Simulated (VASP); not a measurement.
VASP ran on this input.

### KPOINTS
```
Automatic mesh
0
Gamma
8 8 8
0 0 0
```

**INCAR**
```
ALGO = Normal
EDIFF = 1E-7
ENCUT = 520
GGA = PS
ISIF = 2
ISMEAR = 0
LASPH = .TRUE.
LCHARG = .FALSE.
LMAXMIX = 4
LREAL = .FALSE.
LWAVE = .FALSE.
NELM = 100
PREC = Accurate
SIGMA = 0.05
SYSTEM = CsF
```

POSCAR:
```
CsF
1
    0.0000000000     2.9496205016     2.9496205016
    2.9496205016     0.0000000000     2.9496205016
    2.9496205016     2.9496205016     0.0000000000
Cs F
1 1
Direct
  0.0000000000   0.0000000000   0.0000000000
  0.5000000000   0.5000000000   0.5000000000
```

POTCAR, in this order: Cs_sv F (PBE.64 set). Program: vasp_std.

Question: Write an equivalent input for the unnamed code.

Answer: One equivalent input (not run):
Unnamed-code input:
```yaml
crystal:
  lattice:
    - [0.0000000, 2.9496205, 2.9496205]
    - [2.9496205, 0.0000000, 2.9496205]
    - [2.9496205, 2.9496205, 0.0000000]
  atoms:
    - { symbol: Cs, position: [0.0000000, 0.0000000, 0.0000000] }
    - { symbol: F, position: [0.5000000, 0.5000000, 0.5000000] }
kpoints:
  mp_grid: { grid: [8, 8, 8] }
hamiltonian:
  xc: pbesol
  pseudopotentials: { kind: paw }
scf:
  occupations: { method: gaussian, width: 0.05 }
  max_iter: 100
output: { forces: true, stress: true, eigenvalues: true }
```
Limits of the translation: each code has its own PAW files, so the cut-off isn't converted (ENCUT is set for VASP's; basis.ecutwfc is left out, and the unnamed code then takes the one that its files recommend); the unnamed code stops its SCF on the density residual and VASP on the energy change (EDIFF).

The compound is CsF in the rock salt structure. This cell is one point of a volume scan, at 0.97 of the reference volume.
